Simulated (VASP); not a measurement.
Output of a VASP run:

File OUTCAR:
```
 ion  position               nearest neighbor table
   1  0.250  0.250  0.250-   3 1.88   3 1.88   3 1.88   3 1.88   2 2.17   2 2.17   2 2.17   2 2.17
                             2 2.17   2 2.17
   2  0.750  0.750  0.750-   3 1.88   3 1.88   3 1.88   3 1.88   1 2.17   1 2.17   1 2.17   1 2.17
                             1 2.17   1 2.17
   3  0.000  0.000  0.000-   2 1.88   2 1.88   2 1.88   1 1.88   2 1.88   1 1.88   1 1.88   1 1.88
  LATTYP: Found a face centered cubic cell.
 ALAT       =     4.3446716026
 Subroutine PRICEL returns:
 Original cell was already a primitive cell.
 Subroutine GETGRP returns: Found 48 space group operations
The static configuration has the point symmetry O_h .
The dynamic configuration has the point symmetry O_h .
 Subroutine INISYM returns: Found 48 space group operations
 Subroutine IBZKPT returns following result:
 Found     29 irreducible k-points:

 Following reciprocal coordinates:
            Coordinates               Weight
  0.000000  0.000000  0.000000      1.000000
  0.125000  0.000000  0.000000      8.000000
  0.250000  0.000000  0.000000      8.000000
  0.375000  0.000000  0.000000      8.000000
  0.500000  0.000000  0.000000      4.000000
  0.125000  0.125000  0.000000      6.000000
  0.250000  0.125000  0.000000     24.000000
  0.375000  0.125000  0.000000     24.000000
  0.500000  0.125000  0.000000     24.000000
 -0.375000  0.125000  0.000000     24.000000
 -0.250000  0.125000  0.000000     24.000000
 -0.125000  0.125000  0.000000     12.000000
  0.250000  0.250000  0.000000      6.000000
  0.375000  0.250000  0.000000     24.000000
  0.500000  0.250000  0.000000     24.000000
 -0.375000  0.250000  0.000000     24.000000
 -0.250000  0.250000  0.000000     12.000000
  0.375000  0.375000  0.000000      6.000000
  0.500000  0.375000  0.000000     24.000000
 -0.375000  0.375000  0.000000     12.000000
  0.500000  0.500000  0.000000      3.000000
  0.375000  0.250000  0.125000     24.000000
  0.500000  0.250000  0.125000     48.000000
 -0.375000  0.250000  0.125000     24.000000
  0.500000  0.375000  0.125000     24.000000
 -0.375000  0.375000  0.125000     48.000000
 -0.250000  0.375000  0.125000     24.000000
 -0.375000  0.500000  0.125000     12.000000
 -0.250000  0.500000  0.250000      6.000000
   k-points           NKPTS =     29   k-points in BZ     NKDIM =     29   number of bands    NBANDS=      8
   number of dos      NEDOS =    301   number of ions     NIONS =      3
   total plane-waves  NPLWV =  13824
   dimension x,y,z NGX =    24 NGY =   24 NGZ =   24
   dimension x,y,z NGXF=    48 NGYF=   48 NGZF=   48
   ions per type =               2   1
   PREC   = accura    normal or accurate (medium, high low for compatibility)
   ISTART =      0    job   : 0-new  1-cont  2-samecut
   ICHARG =      2    charge: 1-file 2-atom 10-const
   ISPIN  =      1    spin polarized calculation?
   LNONCOLLINEAR =      F non collinear calculations
   LSORBIT =      F    spin-orbit coupling
   INIWAV =      1    electr: 0-lowe 1-rand  2-diag
   ENCUT  =  520.0 eV  38.22 Ry    6.18 a.u.   5.71  5.71  5.71*2*pi/ulx,y,z
   NELM   =    100;   NELMIN=  2; NELMDL= -5     # of ELM steps
   EDIFF  = 0.1E-05   stopping-criterion for ELM
   LREAL  =      F    real-space projection
   NLSPLINE    = F    spline interpolate recip. space projectors
   LMAXMIX     =    2 max onsite mixed and CHGCAR
   VOSKOWN=      0    Vosko Wilk Nusair interpolation
   EDIFFG = -.2E-01   stopping-criterion for IOM
   NSW    =     60    number of steps for IOM
   NBLOCK =      1;   KBLOCK =     60    inner block; outer block
   IBRION =      2    ionic relax: 0-MD 1-quasi-New 2-CG
   NFREE  =      1    steps in history (QN), initial steepest desc. (CG)
   ISIF   =      3    stress and relaxation
   ISYM   =      2    0-nonsym 1-usesym 2-fastsym
   TEIN   =    0.0    initial temperature
   TEBEG  =    0.0;   TEEND  =   0.0 temperature during run
   SMASS  =  -3.00    Nose mass-parameter (am)
   PSTRESS=    0.0 pullay stress
   NELECT =       8.0000    total number of electrons
...
```

### OSZICAR
```
       N       E                     dE             d eps       ncg     rms          rms(c)
DAV:   1     0.660857135719E+01    0.66086E+01   -0.41157E+03   464   0.914E+02
DAV:   2    -0.161722312487E+02   -0.22781E+02   -0.21576E+02   696   0.124E+02
DAV:   3    -0.166151330594E+02   -0.44290E+00   -0.43275E+00   560   0.174E+01
DAV:   4    -0.166171565450E+02   -0.20235E-02   -0.20235E-02   736   0.133E+00
DAV:   5    -0.166171578787E+02   -0.13336E-05   -0.13336E-05   552   0.195E-02    0.548E+00
DAV:   6    -0.155984537029E+02    0.10187E+01   -0.43211E+00   512   0.116E+01    0.220E+00
DAV:   7    -0.155726149919E+02    0.25839E-01   -0.17405E-01   688   0.299E+00    0.127E+00
DAV:   8    -0.155719393010E+02    0.67569E-03   -0.75493E-03   472   0.112E+00    0.197E-01
DAV:   9    -0.155719461566E+02   -0.68556E-05   -0.45149E-05   792   0.803E-02    0.169E-01
DAV:  10    -0.155720094296E+02   -0.63273E-04   -0.38950E-04   536   0.131E-01    0.238E-02
DAV:  11    -0.155719962851E+02    0.13145E-04   -0.47267E-05   552   0.419E-02    0.102E-02
DAV:  12    -0.155719953522E+02    0.93286E-06   -0.93321E-06   584   0.204E-02
   1 F= -.15571995E+02 E0= -.15571995E+02  d E =-.155720E+02
```

OUTCAR:
```
------------------------ aborting loop because EDIFF is reached ----------------------------------------
  FORCE on cell =-STRESS in cart. coord.  units (eV):
  Direction    XX          YY          ZZ          XY          YZ          ZX
  --------------------------------------------------------------------------------------
  Total        0.0019655      0.0019655      0.0019655     -0.0000000     -0.0000000      0.0000000
  in kB        0.1535907      0.1535907      0.1535907     -0.0000000     -0.0000000      0.0000000
  external PRESSURE =       0.1535907 kB  Pullay stress =       0.0000000 kB
  volume of cell :       20.50
      direct lattice vectors                 reciprocal lattice vectors
     0.000000000  2.172335801  2.172335801    -0.230166993  0.230166993  0.230166993
     2.172335801  0.000000000  2.172335801     0.230166993 -0.230166993  0.230166993
     2.172335801  2.172335801  0.000000000     0.230166993  0.230166993 -0.230166993
  FREE ENERGIE OF THE ION-ELECTRON SYSTEM (eV)
  ---------------------------------------------------
  free  energy   TOTEN  =       -15.5719953522 eV

  energy  without entropy=      -15.5719953522  energy(sigma->0) =      -15.57199535

 reached required accuracy - stopping structural energy minimisation
```
(Selected blocks of OUTCAR.)

POSCAR:
```
Be2C
1
   -0.0000000000     2.1723358013     2.1723358013
    2.1723358013     0.0000000000     2.1723358013
    2.1723358013     2.1723358013     0.0000000000
Be C
2 1
Direct
  0.2500000000   0.2500000000   0.2500000000
  0.7500000000   0.7500000000   0.7500000000
  0.0000000000   0.0000000000   0.0000000000
```

Reconstruct the remaining input files.

One answer among several that fit: the input of the run itself, vdW-DF-cx, plane waves, VASP's PBE PAW potentials (set 64).

INCAR:
```
SYSTEM = Be2C
PREC = Accurate
ENCUT = 520
EDIFF = 1E-6
NELM = 100
ALGO = Normal
LREAL = .FALSE.
LASPH = .TRUE.
ISMEAR = 0
SIGMA = 0.05
GGA = CX
LUSE_VDW = .TRUE.
AGGAC = 0.0
LWAVE = .FALSE.
LCHARG = .FALSE.
IBRION = 2
ISIF = 3
NSW = 60
EDIFFG = -0.02
```

File KPOINTS:
```
Automatic mesh
0
Gamma
8 8 8
0 0 0
```

POTCAR, in this order: Be C (PBE.64 set). Program: vasp_std.

The compound is Be2C in the antifluorite structure. It was relaxed first. The start is the result of an earlier pass.
